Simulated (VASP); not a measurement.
A convergence study with VASP on BaO (rock salt): one setting is varied, all else stays as given below, so the limit is that of these other settings.

```
CELL_PARAMETERS angstrom
      0.00000     2.77000     2.77000
      2.77000     0.00000     2.77000
      2.77000     2.77000     0.00000
ATOMIC_POSITIONS crystal
  Ba 0.00000 0.00000 0.00000
  O  0.50000 0.50000 0.50000
```

Method: PBE GGA, VASP's PBE PAW potentials (set 64) (plane waves; VASP 6.6.1). The tightest run used: 700 eV cut-off, 7×7×7 Γ-centred mesh, Gaussian smearing of 0.010 eV, potentials Ba_sv O. The Γ modes are without LO–TO splitting, so the highest one is the transverse optical mode; the longitudinal one of this polar crystal lies well above it.

**Question.** The settings run are ENCUT = 300; ENCUT = 400; ENCUT = 500; ENCUT = 600; ENCUT = 700. From which on does the highest Γ mode stay within 1 cm⁻¹ of the tightest run?

**Answer.** From ENCUT = 500 on: it is off by 0.0 there and by no more than 1 in any finer run, while ENCUT = 400 is off by 1.7.
```
setting      mean ε∞  highest Γ mode (cm⁻¹)  plane waves  difference judged (cm⁻¹)
-----------  -------  ---------------------  -----------  ------------------------
ENCUT = 300     4.24                  116.4          531                       0.8
ENCUT = 400     4.29                  115.5          785                       1.7
ENCUT = 500     4.30                  117.2         1087                       0.0
ENCUT = 600     4.30                  117.6         1430                       0.3
ENCUT = 700     4.30                  117.3         1808                       0.0
```

Left out are rungs that failed or repeat a setting and relaxations that didn't move; long series are thinned to 24 rows.

The compound is BaO in the rock salt structure. The cell was not relaxed at this level.
